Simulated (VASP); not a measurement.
Computed with LDA (Ceperley-Alder, Perdew-Zunger), VASP's LDA PAW potentials (set 64) (plane waves; VASP 6.6.1).

A VASP calculation is set up with these files.

KPOINTS:
```
Automatic mesh
0
Gamma
8 8 8
0 0 0
```

INCAR:
```
NELM  =  100   # most electronic steps
PREC  =  Accurate
PSTRESS  =  450   # kbar
EDIFFG  =  -0.02   # ionic stop
LCHARG  =  F
ISMEAR  =  0   # Gaussian
LASPH  =  T
EDIFF  =  1E-6   # SCF stop (eV)
SYSTEM  =  Li2Se
LREAL  =  F   # projection in real space or not
ENCUT  =  620   # plane-wave cut-off (eV)
ALGO  =  Normal   # blocked Davidson
LMAXMIX  =  4   # l cut-off of mixed one-centre charges
LWAVE  =  F
ISIF  =  3   # ions, shape and volume
IBRION  =  2   # conjugate gradients
SIGMA  =  0.05   # width (eV)
NSW  =  40   # most ionic steps
```

**POSCAR**
```
Li2Se
1.0
  0.0000000000   2.5037932177   2.5037932177
  2.5037932177   0.0000000000   2.5037932177
  2.5037932177   2.5037932177   0.0000000000
Li Se
2 1
Cartesian
  1.2518966089   1.2518966089   1.2518966089
  3.7556898266   3.7556898266   3.7556898266
  0.0000000000   0.0000000000   0.0000000000
```

POTCAR, in this order: Li_sv Se (LDA.64 set). Program: vasp_std.

The run wrote:

File OSZICAR:
```
       N       E                     dE             d eps       ncg     rms          rms(c)
DAV:   1     0.442518533674E+02    0.44252E+02   -0.68171E+03   580   0.142E+03
DAV:   2    -0.530263792923E+01   -0.49554E+02   -0.48003E+02   720   0.225E+02
DAV:   3    -0.104747401346E+02   -0.51721E+01   -0.51504E+01   964   0.596E+01
DAV:   4    -0.106199789192E+02   -0.14524E+00   -0.14503E+00   790   0.105E+01
DAV:   5    -0.106210037095E+02   -0.10248E-02   -0.10248E-02   828   0.941E-01    0.394E+00
DAV:   6    -0.104149514133E+02    0.20605E+00   -0.27831E-01   622   0.263E+00    0.253E+00
DAV:   7    -0.103780412120E+02    0.36910E-01   -0.17652E-01   772   0.220E+00    0.983E-01
DAV:   8    -0.103783663222E+02   -0.32511E-03   -0.18307E-02   728   0.112E+00    0.263E-01
DAV:   9    -0.103782568963E+02    0.10943E-03   -0.55157E-04   688   0.183E-01    0.108E-01
DAV:  10    -0.103782548436E+02    0.20528E-05   -0.51980E-05   794   0.711E-02    0.201E-02
DAV:  11    -0.103782551691E+02   -0.32549E-06   -0.39972E-06   738   0.210E-02
   1 F= -.15611240E+01 E0= -.15611240E+01  d E =-.156112E+01
```

**OUTCAR**
```
------------------------ aborting loop because EDIFF is reached ----------------------------------------
  FORCE on cell =-STRESS in cart. coord.  units (eV):
  Direction    XX          YY          ZZ          XY          YZ          ZX
  --------------------------------------------------------------------------------------
  Total        8.8134881      8.8134881      8.8134881      0.0000000     -0.0000000      0.0000000
  in kB      449.8140694    449.8140694    449.8140694      0.0000000     -0.0000000      0.0000000
  external PRESSURE =      -0.1859306 kB  Pullay stress =     450.0000000 kB
  volume of cell :       31.39
      direct lattice vectors                 reciprocal lattice vectors
     0.000000000  2.503793218  2.503793218    -0.199697002  0.199697002  0.199697002
     2.503793218  0.000000000  2.503793218     0.199697002 -0.199697002  0.199697002
     2.503793218  2.503793218  0.000000000     0.199697002  0.199697002 -0.199697002
 POSITION                                       TOTAL-FORCE (eV/Angst)
 -----------------------------------------------------------------------------------
      1.25190      1.25190      1.25190        -0.000000     -0.000000     -0.000000
      3.75569      3.75569      3.75569        -0.000000      0.000000      0.000000
      0.00000      0.00000      0.00000         0.000000      0.000000     -0.000000
 -----------------------------------------------------------------------------------
    total drift:                                0.000000     -0.000000      0.000000
  FREE ENERGIE OF THE ION-ELECTRON SYSTEM (eV)
  ---------------------------------------------------
  free  energy   TOTEN  =       -10.3782551691 eV

  energy  without entropy=      -10.3782551691  energy(sigma->0) =      -10.37825517
  enthalpy is  TOTEN    =        -1.5611239716 eV   P V=        8.8171311974

 reached required accuracy - stopping structural energy minimisation
```
(Selected blocks of OUTCAR.)

OUTCAR:
```
 val. band max:        5.4315131621   @ k =   0.0000   0.0000   0.0000

 cond. band min:       7.3061931622   @ k =   0.5000   0.5000   0.0000


 Fermi energy:         5.6687693004

 k-point     1 :       0.0000    0.0000    0.0000
  band No.  band energies     occupation
      1     -38.3571      2.00000
      2     -38.1434      2.00000
      3      -7.9953      2.00000
      4       5.4315      2.00000
      5       5.4315      2.00000
      6       5.4315      2.00000
      7      10.6919      0.00000
      8      10.6919      0.00000
      9      10.6919      0.00000
     10      11.6139      0.00000

 k-point     2 :       0.1250    0.0000    0.0000
  band No.  band energies     occupation
      1     -38.3479      2.00000
      2     -38.1503      2.00000
      3      -7.8961      2.00000
      4       4.1889      2.00000
      5       5.1899      2.00000
      6       5.1899      2.00000
      7      11.1230      0.00000
      8      11.1230      0.00000
      9      11.3180      0.00000
     10      12.5112      0.00000

 k-point     3 :       0.2500    0.0000    0.0000
  band No.  band energies     occupation
      1     -38.3215      2.00000
      2     -38.1701      2.00000
      3      -7.6249      2.00000
      4       2.1772      2.00000
      5       4.7297      2.00000
      6       4.7297      2.00000
      7      11.5756      0.00000
      8      11.5756      0.00000
      9      12.0110      0.00000
     10      14.2901      0.00000

 k-point     4 :       0.3750    0.0000    0.0000
  band No.  band energies     occupation
      1     -38.2836      2.00000
      2     -38.2016      2.00000
      3      -7.2971      2.00000
      4       0.6374      2.00000
      5       4.3737      2.00000
      6       4.3737      2.00000
      7      11.2723      0.00000
      8      11.2723      0.00000
      9      12.7797      0.00000
     10      15.2755      0.00000

 k-point     5 :       0.5000    0.0000    0.0000
...
```

The compound is Li2Se in the antifluorite structure. It was relaxed first under an external pressure of 45 GPa.
